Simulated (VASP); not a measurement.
**InAs (distorted zincblende): a LDA single-point calculation in VASP**

INCAR

```
NBANDS = 16
LCHARG = .FALSE.
NSW = 0
LASPH = .TRUE.
SIGMA = 0.02
NELM = 120
LREAL = .FALSE.
ISMEAR = -1
PREC = Accurate
IBRION = -1
GGA = CA
ISIF = 2
LWAVE = .FALSE.
ENCUT = 520
EDIFF = 1E-7
```

KPOINTS

```
KPOINTS created by Atomic Simulation Environment
0
Gamma
6 6 6
0 0 0
```

POSCAR

```
In As
 1.0000000000000000
    -0.0005000000000000    3.0226000000000002    2.9977999999999998
     3.1006000000000000   -0.1012000000000000    3.0985000000000000
     3.0023000000000000    3.0251000000000001   -0.0030000000000000
 In  As
   1   1
Cartesian
  3.0722219500000003  3.0376831500000003  0.1883926500000000
  1.1617658900000001  1.3925527900000001  1.4127855299999998
```

VASP ran with the recommended LDA PAW datasets (18 valence electrons in the cell).

Command

```
mpirun -np 1 vasp_std
```

OSZICAR

```
N       E                     dE             d eps       ncg     rms          rms(c)
DAV:   1     0.111524574200E+03    0.11152E+03   -0.80108E+03  3600   0.127E+03
DAV:   2     0.189980013002E+00   -0.11133E+03   -0.10666E+03  3888   0.292E+02
DAV:   3    -0.766285776266E+01   -0.78528E+01   -0.78055E+01  4640   0.773E+01
DAV:   4    -0.786544797414E+01   -0.20259E+00   -0.20254E+00  4592   0.138E+01
DAV:   5    -0.787430666195E+01   -0.88587E-02   -0.88586E-02  5344   0.246E+00    0.616E+00
DAV:   6    -0.745132839078E+01    0.42298E+00   -0.62495E-01  5632   0.137E+01    0.313E+00
DAV:   7    -0.740308100612E+01    0.48247E-01   -0.19192E-01  5024   0.372E+00    0.847E-01
DAV:   8    -0.739796743526E+01    0.51136E-02   -0.20691E-02  5056   0.157E+00    0.422E-01
DAV:   9    -0.739755955768E+01    0.40788E-03   -0.10231E-03  5216   0.306E-01    0.241E-01
DAV:  10    -0.739753652098E+01    0.23037E-04   -0.17625E-04  5376   0.212E-01    0.863E-02
DAV:  11    -0.739753340919E+01    0.31118E-05   -0.52217E-05  5824   0.111E-01    0.269E-02
DAV:  12    -0.739753181033E+01    0.15989E-05   -0.56713E-06  4280   0.202E-02    0.699E-03
DAV:  13    -0.739753196856E+01   -0.15823E-06   -0.66502E-07  4824   0.583E-03    0.295E-03
DAV:  14    -0.739753196863E+01   -0.77307E-10   -0.28232E-08  2816   0.277E-03
   1 F= -.73975320E+01 E0= -.73974401E+01  d E =-.183820E-03
```

From OUTCAR

```
k-points           NKPTS =    112   k-points in BZ     NKDIM =    112   number of bands    NBANDS=     16

   NELECT =      18.0000    total number of electrons

   dimension x,y,z NGX =    32 NGY =   36 NGZ =   32
   dimension x,y,z NGXF=    64 NGYF=   72 NGZF=   64

  energy-cutoff  :      520.00
  volume of cell :       57.18
      direct lattice vectors                 reciprocal lattice vectors
    -0.000500000  3.022600000  2.997800000    -0.163920431  0.162852917  0.169350461
     3.100600000 -0.101200000  3.098500000     0.158756803 -0.157402848  0.158731479
     3.002300000  3.025100000 -0.003000000     0.169095925  0.162583585 -0.163900392

 k-points in reciprocal lattice and weights: KPOINTS created by Atomic Simulation Env
   0.00000000  0.00000000  0.00000000       0.005
   0.16666667  0.00000000 -0.00000000       0.009
   0.33333333  0.00000000 -0.00000000       0.009
   0.50000000  0.00000000  0.00000000       0.005
  -0.00000000  0.16666667  0.00000000       0.009
   0.16666667  0.16666667 -0.00000000       0.009
   0.33333333  0.16666667 -0.00000000       0.009
   0.50000000  0.16666667 -0.00000000       0.009
   ...

 E-fermi :   4.3032

 k-point     1 :       0.0000    0.0000    0.0000
  band No.  band energies     occupation
      1     -11.3821      2.00000
      2     -10.8029      2.00000
      3     -10.7409      2.00000
      4     -10.5919      2.00000
      5     -10.5771      2.00000
      6      -7.6631      2.00000
      7       2.7813      2.00000
      8       3.5181      2.00000
      9       4.2379      1.92658
     10       4.3963      0.01888
     11       7.4889      0.00000
     12       7.6278      0.00000
     13       9.4408      0.00000
     14      10.8990      0.00000
     15      13.1590      0.00000
     16      13.5414      0.00000

 k-point     2 :       0.1667    0.0000   -0.0000
  band No.  band energies     occupation
      1     -11.3653      2.00000
      2     -10.7983      2.00000
      3     -10.7435      2.00000
      4     -10.5873      2.00000
      5     -10.5764      2.00000
      6      -7.4364      2.00000
      7       1.1843      2.00000
      8       3.1097      2.00000
      9       4.0449      2.00000
     10       5.2190      0.00000
     11       7.5559      0.00000
     12       7.8971      0.00000
     13       9.9333      0.00000
     14      11.6522      0.00000
     15      12.4414      0.00000
     16      12.7453      0.00000

 k-point     3 :       0.3333    0.0000   -0.0000
  band No.  band energies     occupation
      1     -11.3378      2.00000
      2     -10.7856      2.00000
      3     -10.7478      2.00000
      4     -10.5917      2.00000
      5     -10.5612      2.00000
      6      -6.8582      2.00000
      7      -0.8680      2.00000
      8       2.6198      2.00000
      9       3.9274      2.00000
     10       4.8981      0.00000
     11       7.2111      0.00000
     12       9.6968      0.00000
     13      10.5102      0.00000
     14      11.6269      0.00000
     15      12.6541      0.00000
     16      13.2258      0.00000

 k-point     4 :       0.5000    0.0000    0.0000
  band No.  band energies     occupation
      1     -11.3271      2.00000
      2     -10.7793      2.00000
      3     -10.7475      2.00000
      4     -10.5954      2.00000
      5     -10.5520      2.00000
      6      -6.4572      2.00000
      7      -1.8105      2.00000
      8       2.4044      2.00000
      9       3.9100      2.00000
     10       4.6815      0.00000
     11       6.9343      0.00000
     12      10.2922      0.00000
     13      10.5290      0.00000
     14      12.1746      0.00000
     15      14.8094      0.00000
     16      14.9816      0.00000

 k-point     5 :      -0.0000    0.1667    0.0000
  band No.  band energies     occupation
      1     -11.3841      2.00000
      2     -10.8036      2.00000
      3     -10.7385      2.00000
      4     -10.5954      2.00000
      5     -10.5722      2.00000
      6      -7.4826      2.00000
      7       1.8470      2.00000
      8       2.7577      2.00000
      9       4.2444      1.89978
     10       4.7034      0.00000
     11       7.5249      0.00000
     12       8.2100      0.00000
     13       9.6950      0.00000
     14      11.9668      0.00000
     15      12.7207      0.00000
     16      12.9931      0.00000

 k-point     6 :       0.1667    0.1667   -0.0000
  band No.  band energies     occupation
      1     -11.3681      2.00000
      2     -10.7964      2.00000
      3     -10.7361      2.00000
      4     -10.5879      2.00000
      5     -10.5786      2.00000
      6      -7.3696      2.00000
      7       1.0533      2.00000
      8       3.0706      2.00000
      9       3.3316      2.00000
     10       5.8353      0.00000
     11       6.9168      0.00000
     12       8.6763      0.00000
     13       9.9089      0.00000
     14      11.0923      0.00000
     15      13.0196      0.00000
     16      13.7400      0.00000

 k-point     7 :       0.3333    0.1667   -0.0000
  band No.  band energies     occupation
      1     -11.3412      2.00000
      2     -10.7850      2.00000
      3     -10.7348      2.00000
      4     -10.5905      2.00000
      5     -10.5667      2.00000
      6      -6.8700      2.00000
      7      -0.6796      2.00000
      8       2.4707      2.00000
      9       3.2335      2.00000
     10       5.6926      0.00000
     11       6.8855      0.00000
     12       9.3382      0.00000
     13      10.7566      0.00000
     14      11.6809      0.00000
     15      13.2218      0.00000
     16      13.8290      0.00000

 k-point     8 :       0.5000    0.1667   -0.0000
  band No.  band energies     occupation
      1     -11.3300      2.00000
      2     -10.7803      2.00000
      3     -10.7368      2.00000
      4     -10.5927      2.00000
      5     -10.5569      2.00000
      6      -6.3792      2.00000
      7      -1.7174      2.00000
      8       2.0373      2.00000
      9       2.8387      2.00000
     10       5.5446      0.00000
     11       7.1671      0.00000
     12      10.3371      0.00000
     13      10.8470      0.00000
     14      12.2411      0.00000
     15      13.8314      0.00000
     16      15.0428      0.00000

 k-point     9 :      -0.3333    0.1667    0.0000
  band No.  band energies     occupation
      1     -11.3397      2.00000
      2     -10.7874      2.00000
      3     -10.7443      2.00000
      4     -10.5908      2.00000
      5     -10.5605      2.00000
      6      -6.6014      2.00000
      7      -1.0586      2.00000
      8       1.7720      2.00000
      9       2.9332      2.00000
     10       5.6929      0.00000
     11       7.6207      0.00000
     12       9.8660      0.00000
     13      10.5578      0.00000
     14      12.4183      0.00000
     15      13.0432      0.00000
     16      14.4277      0.00000

 k-point    10 :      -0.1667    0.1667    0.0000
  band No.  band energies     occupation
      1     -11.3669      2.00000
      2     -10.8014      2.00000
      3     -10.7424      2.00000
      4     -10.5930      2.00000
      5     -10.5672      2.00000
      6      -7.1698      2.00000
      7       0.7894      2.00000
      8       1.8820      2.00000
      9       3.4741      2.00000
     10       5.8227      0.00000
     11       7.8011      0.00000
     12       8.2290      0.00000
     13      10.1403      0.00000
     14      11.6660      0.00000
     15      13.1194      0.00000
     16      13.7545      0.00000

 k-point    11 :      -0.0000    0.3333   -0.0000
  band No.  band energies     occupation
      1     -11.3889      2.00000
      2     -10.8054      2.00000
      3     -10.7328      2.00000
      4     -10.6023      2.00000
      5     -10.5619      2.00000
      6      -7.0600      2.00000
      7       0.1098      2.00000
      8       2.4788      2.00000
      9       4.0528      1.99999
     10       4.4806      0.00028
     11       7.3871      0.00000
     12       9.6458      0.00000
     13       9.9042      0.00000
     14      11.7667      0.00000
     15      13.2663      0.00000
     16      13.6693      0.00000

 k-point    12 :       0.1667    0.3333   -0.0000
  band No.  band energies     occupation
      1     -11.3731      2.00000
      2     -10.7983      2.00000
      3     -10.7266      2.00000
      4     -10.5942      2.00000
      5     -10.5713      2.00000
      6      -7.0106      2.00000
      7       0.2288      2.00000
      8       1.9876      2.00000
      9       3.0035      2.00000
     10       5.7927      0.00000
     11       7.4417      0.00000
     12       8.8500      0.00000
     13      10.5153      0.00000
     14      11.8385      0.00000
     15      13.6394      0.00000
     16      14.5055      0.00000

 ...

  Total        1.9348509      4.0333530      2.9824072      4.4786487      5.3005867      3.8667413
  in kB       54.2143177    113.0141276     83.5667372    125.4912644    148.5218804    108.3456839
  external PRESSURE =      83.5983942 kB  Pullay stress =       0.0000000 kB

 POSITION                                       TOTAL-FORCE (eV/Angst)
 -----------------------------------------------------------------------------------
      3.07222      3.03768      0.18839        -4.407397     -4.672897     -4.313362
      1.16177      1.39255      1.41279         4.407397      4.672897      4.313362
 -----------------------------------------------------------------------------------
    total drift:                                0.000004     -0.000164      0.000291

  FREE ENERGIE OF THE ION-ELECTRON SYSTEM (eV)
  ---------------------------------------------------
  free  energy   TOTEN  =        -7.3975319686 eV

  energy  without entropy=       -7.3973481489  energy(sigma->0) =       -7.39744006
```

| Quantity | Value |
| --- | --- |
| gap between bands v and c on the k mesh | 0.10 eV |
| least direct gap on the k mesh | 0.16 eV |
| pressure | 8.4 GPa |
| largest force | 7.74 eV/Å |

Band v is the last that the valence electrons fill when counted band by band, and c is the next.

The run took about 72 s on one core of a shared host (Intel Xeon Platinum 8488C) and held 0.23 GiB at most.
